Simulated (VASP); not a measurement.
All values below come from PBE GGA, VASP's PBE PAW potentials (set 64) (plane waves; VASP).

VASP input:

File POSCAR:
```
GeSe
1
   11.2560300000     0.0000000000     0.0000000000
    0.0000000000     3.7871900000     0.0000000000
    0.0000000000     0.0000000000     4.6643600000
Ge Se
4 4
Direct
  0.1291000000   0.2500000000   0.1190000000
  0.8709000000   0.7500000000   0.8810000000
  0.3709000000   0.7500000000   0.6190000000
  0.6291000000   0.2500000000   0.3810000000
  0.8492800000   0.2500000000   0.5154700000
  0.1507200000   0.7500000000   0.4845300000
  0.6507200000   0.7500000000   0.0154700000
  0.3492800000   0.2500000000   0.9845300000
```

### INCAR
```
ALGO = Normal   # blocked Davidson
LMAXMIX = 4   # l cut-off of mixed one-centre charges
LREAL = .False.   # projection in real space or not
ENCUT = 300
LASPH = .True.
GGA = PE
LWAVE = .False.
ISMEAR = 0   # Gaussian
SYSTEM = GeSe
ISIF = 2   # forces and stress, cell fixed
SIGMA = 0.01   # width (eV)
LCHARG = .False.
PREC = Accurate
EDIFF = 1E-6
NELM = 100
```

**KPOINTS**
```
Automatic mesh
0
Gamma
1 3 3
0 0 0
```

POTCAR, in this order: Ge_d Se (PBE.64 set). Program: vasp_std.

At this cut-off the stress carries a Pulay error, which pulls relaxed volumes low.

What does the run give for the energy per atom (σ→0), pressure, band gap (on the k-mesh)?

```json
{
  "energy per atom (σ→0)": "-4.164 eV/atom",
  "band gap (on the k-mesh)": "0.83 eV",
  "pressure": "1.83 GPa"
}
```

OSZICAR:
```
...
DAV:   7    -0.333103372949E+02    0.13711E-01   -0.33571E-01   456   0.200E+00    0.125E+00
DAV:   8    -0.333085486223E+02    0.17887E-02   -0.32343E-02   504   0.125E+00    0.236E-01
DAV:   9    -0.333091568408E+02   -0.60822E-03   -0.49457E-03   432   0.480E-01    0.858E-02
DAV:  10    -0.333092677681E+02   -0.11093E-03   -0.47015E-04   480   0.103E-01    0.374E-02
DAV:  11    -0.333093181093E+02   -0.50341E-04   -0.84503E-05   480   0.691E-02    0.121E-02
DAV:  12    -0.333093176272E+02    0.48211E-06   -0.10314E-05   408   0.180E-02    0.501E-03
DAV:  13    -0.333093185389E+02   -0.91167E-06   -0.29793E-06   368   0.805E-03
   1 F= -.33309319E+02 E0= -.33309319E+02  d E =-.160585E-23
```

The structure comes from a computed database's GeSe entry; how it stands against other phases isn't given here. The cell was not relaxed at this level. The k-mesh is coarse (spacing up to 0.56 per Å, 2π included), so the numbers may not be converged in it.
